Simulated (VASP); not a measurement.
Computed with LDA (Ceperley-Alder, Perdew-Zunger), VASP's LDA PAW potentials (set 64) (plane waves; VASP).

The input files of a VASP run:

INCAR:
```
LCHARG=.False.
IBRION=2   ! conjugate gradients
LREAL=.False.
LWAVE=.False.
EDIFFG=-0.02   ! ionic stop
SYSTEM=Ga
SIGMA=0.1   ! width (eV)
ALGO=Normal   ! blocked Davidson
EDIFF=1E-6   ! SCF stop (eV)
PREC=Accurate
ISIF=3   ! ions, shape and volume
PSTRESS=300
NELM=100
ISMEAR=1   ! Methfessel-Paxton
LMAXMIX=4
NSW=40
LASPH=.True.   ! aspherical one-centre terms
ENCUT=500
```

File KPOINTS:
```
Automatic mesh
0
Gamma
9 9 8
0 0 0
```

File POSCAR:
```
Ga
1
    2.0158749639    -3.5023243650    -0.0000000000
    2.0158749639     3.5023243650     0.0000000000
    0.0000000000    -0.0000000000     4.0851224463
Ga
4
Direct
  0.1540364565   0.8459635435   0.9172471978
  0.3459635435   0.6540364565   0.4172471978
  0.6540364565   0.3459635435   0.5827528022
  0.8459635435   0.1540364565   0.0827528022
```

POTCAR, in this order: Ga_d (LDA.64 set). Program: vasp_std.

Output of the run:

### OSZICAR
```
       N       E                     dE             d eps       ncg     rms          rms(c)
DAV:   1     0.351953457184E+03    0.35195E+03   -0.25201E+04  8011   0.338E+03
DAV:   2     0.266455588543E+02   -0.32531E+03   -0.31951E+03  7939   0.565E+02
DAV:   3    -0.124595129664E+02   -0.39105E+02   -0.38768E+02  8625   0.157E+02
DAV:   4    -0.135726027300E+02   -0.11131E+01   -0.11072E+01  8807   0.310E+01
DAV:   5    -0.135963088230E+02   -0.23706E-01   -0.23703E-01  9535   0.454E+00    0.376E+00
DAV:   6    -0.133316957560E+02    0.26461E+00   -0.39273E-01  9440   0.107E+01    0.191E+00
DAV:   7    -0.132508467917E+02    0.80849E-01   -0.10854E-01 11171   0.391E+00    0.382E-01
DAV:   8    -0.132456130545E+02    0.52337E-02   -0.25232E-02  8394   0.187E+00    0.631E-02
DAV:   9    -0.132457057777E+02   -0.92723E-04   -0.17157E-03  9202   0.524E-01    0.309E-02
DAV:  10    -0.132456749318E+02    0.30846E-04   -0.43839E-04  9737   0.303E-01    0.436E-03
DAV:  11    -0.132456765816E+02   -0.16498E-05   -0.30403E-05  9134   0.700E-02    0.515E-03
DAV:  12    -0.132456758248E+02    0.75676E-06   -0.77260E-06  8599   0.408E-02
   1 F= -.24446326E+01 E0= -.24445262E+01  d E =-.244463E+01
       N       E                     dE             d eps       ncg     rms          rms(c)
DAV:   1    -0.132461211824E+02   -0.44460E-03   -0.46122E-02  9388   0.151E+00    0.244E-01
DAV:   2    -0.132452127289E+02    0.90845E-03   -0.20937E-03  8612   0.764E-01    0.147E-01
DAV:   3    -0.132446604827E+02    0.55225E-03   -0.91787E-04 11953   0.466E-01    0.114E-02
DAV:   4    -0.132446884128E+02   -0.27930E-04   -0.33372E-04  8009   0.200E-01    0.921E-03
DAV:   5    -0.132446876610E+02    0.75189E-06   -0.17764E-05 10511   0.320E-02    0.402E-03
DAV:   6    -0.132446874697E+02    0.19129E-06   -0.43323E-07  4794   0.153E-02
   2 F= -.24449381E+01 E0= -.24448552E+01  d E =-.305461E-03
```

### OUTCAR
```
------------------------ aborting loop because EDIFF is reached ----------------------------------------
  FORCE on cell =-STRESS in cart. coord.  units (eV):
  Direction    XX          YY          ZZ          XY          YZ          ZX
  --------------------------------------------------------------------------------------
  Total       10.7750189     10.7751821     10.8731670      0.0000000      0.0000000      0.0000000
  in kB      299.3130263    299.3175598    302.0394268      0.0000000      0.0000000      0.0000000
  external PRESSURE =       0.2233377 kB  Pullay stress =     300.0000000 kB
  volume of cell :       57.68
      direct lattice vectors                 reciprocal lattice vectors
     2.013673692 -3.500390614 -0.000000000     0.248302395 -0.142841201  0.000000000
     2.013673692  3.500390614  0.000000000     0.248302395  0.142841201 -0.000000000
     0.000000000  0.000000000  4.091357247     0.000000000 -0.000000000  0.244417669
 POSITION                                       TOTAL-FORCE (eV/Angst)
 -----------------------------------------------------------------------------------
      2.01367      2.42100      3.75331         0.000000     -0.003080      0.009364
      2.01367      1.07939      1.70763         0.000000      0.003080      0.009364
      2.01367     -1.07939      2.38373         0.000000     -0.003080     -0.009364
      2.01367     -2.42100      0.33805         0.000000      0.003080     -0.009364
 -----------------------------------------------------------------------------------
    total drift:                               -0.000000     -0.000000      0.000000
  FREE ENERGIE OF THE ION-ELECTRON SYSTEM (eV)
  ---------------------------------------------------
  free  energy   TOTEN  =       -13.2446874697 eV

  energy  without entropy=      -13.2444388911  energy(sigma->0) =      -13.24460461
  enthalpy is  TOTEN    =        -2.4449380860 eV   P V=       10.7997493836

 reached required accuracy - stopping structural energy minimisation
```
(Selected blocks of OUTCAR.)

**CONTCAR**
```
Ga
   1.00000000000000
     2.0136736923462433   -3.5003906135209686   -0.0000000000000000
     2.0136736923462433    3.5003906135209686    0.0000000000000000
     0.0000000000000000    0.0000000000000000    4.0913572468445336
  Ga
     4
Direct
     0.1541810056498418    0.8458189943501582    0.9173753258144964
     0.3458189943501582    0.6541810056498418    0.4173753258144964
     0.6541810056498418    0.3458189943501582    0.5826246741855036
     0.8458189943501582    0.1541810056498418    0.0826246741855036
```

The solid is elemental Ga in the alpha structure. This run relaxes it under an external pressure of 30 GPa, where the structure is hypothetical: real gallium changes to other phases at far lower pressure. Symmetry was kept, so distortions that lower it aren't found.
